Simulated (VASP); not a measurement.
Level of theory: PBE GGA, VASP's PBE PAW potentials (set 64) (plane waves; VASP).

The input files of a VASP run:

File KPOINTS:
```
k-points along high-symmetry lines
15
Line-mode
Reciprocal
  0.000000   0.000000   0.000000 ! GAMMA
  0.500000   0.000000   0.500000 ! X

  0.500000   0.000000   0.500000 ! X
  0.625000   0.250000   0.625000 ! U

  0.375000   0.375000   0.750000 ! K
  0.000000   0.000000   0.000000 ! GAMMA

  0.000000   0.000000   0.000000 ! GAMMA
  0.500000   0.500000   0.500000 ! L

  0.500000   0.500000   0.500000 ! L
  0.500000   0.250000   0.750000 ! W

  0.500000   0.250000   0.750000 ! W
  0.500000   0.000000   0.500000 ! X
```

**INCAR**
```
SYSTEM=YN
PREC=Accurate; ENCUT=520; LREAL=.FALSE.
LASPH=.TRUE.; ICHARG=11
EDIFF=1E-6; NELM=100; ALGO=Normal
LMAXMIX=4
ISMEAR=0; SIGMA=0.05
GGA=PE
LWAVE=.FALSE.; LCHARG=.FALSE.
```

### POSCAR
```
YN
1
   -0.0000000000     2.4524426897     2.4524426897
    2.4524426897     0.0000000000     2.4524426897
    2.4524426897     2.4524426897    -0.0000000000
Y N
1 1
Direct
  0.0000000000   0.0000000000   0.0000000000
  0.5000000000   0.5000000000   0.5000000000
```

POTCAR, in this order: Y_sv N (PBE.64 set). Program: vasp_std. Read from the step before: CHGCAR.

The resulting files:

File OSZICAR:
```
       N       E                     dE             d eps       ncg     rms          rms(c)
DAV:   1     0.534412696639E+02    0.53441E+02   -0.88787E+03  2160   0.134E+03
DAV:   2    -0.124206449821E+02   -0.65862E+02   -0.60707E+02  2780   0.249E+02
DAV:   3    -0.157872910384E+02   -0.33666E+01   -0.32299E+01  2916   0.459E+01
DAV:   4    -0.159161890159E+02   -0.12890E+00   -0.12860E+00  2892   0.831E+00
DAV:   5    -0.159196570211E+02   -0.34680E-02   -0.34672E-02  2932   0.106E+00
DAV:   6    -0.159197201678E+02   -0.63147E-04   -0.63146E-04  2936   0.104E-01
DAV:   7    -0.159197205798E+02   -0.41199E-06   -0.41198E-06  2424   0.907E-03
   1 F= -.15919721E+02 E0= -.15919693E+02  d E =-.557080E-04
```

File OUTCAR:
```
 val. band max:        4.0978666990   @ k =   0.0000   0.0000   0.0000

 cond. band min:       4.3001075588   @ k =   0.5000   0.0000   0.5000



 k-point     1 :       0.0000    0.0000    0.0000
  band No.  band energies     occupation
      1     -36.7798      2.00000
      2     -16.4309      2.00000
      3     -16.4309      2.00000
      4     -16.4309      2.00000
      5      -8.7913      2.00000
      6       4.0979      1.99755
      7       4.0979      1.99755
      8       4.0979      1.99755
      9       7.2202      0.00000
     10       7.2202      0.00000
     11       7.2202      0.00000
     12       8.1601      0.00000

 k-point     2 :       0.0357    0.0000    0.0357
  band No.  band energies     occupation
      1     -36.7779      2.00000
      2     -16.4467      2.00000
      3     -16.4349      2.00000
      4     -16.4349      2.00000
      5      -8.7615      2.00000
      6       3.9157      2.00000
      7       4.0677      1.99990
      8       4.0677      1.99990
      9       7.1583      0.00000
     10       7.3038      0.00000
     11       7.3038      0.00000
     12       8.2543      0.00000

 k-point     3 :       0.0714    0.0000    0.0714
  band No.  band energies     occupation
      1     -36.7723      2.00000
      2     -16.4922      2.00000
      3     -16.4467      2.00000
      4     -16.4467      2.00000
      5      -8.6772      2.00000
      6       3.4690      2.00000
      7       3.9885      2.00000
      8       3.9885      2.00000
      9       6.9841      0.00000
     10       7.5411      0.00000
     11       7.5411      0.00000
     12       8.4321      0.00000

 k-point     4 :       0.1071    0.0000    0.1071
  band No.  band energies     occupation
      1     -36.7634      2.00000
      2     -16.5621      2.00000
      3     -16.4657      2.00000
      4     -16.4657      2.00000
      5      -8.5516      2.00000
      6       2.9255      2.00000
      7       3.8855      2.00000
...
```

The density is held fixed in this step, so its total energy and stress have no physical meaning.

The compound is YN in the rock salt structure. It was relaxed first.
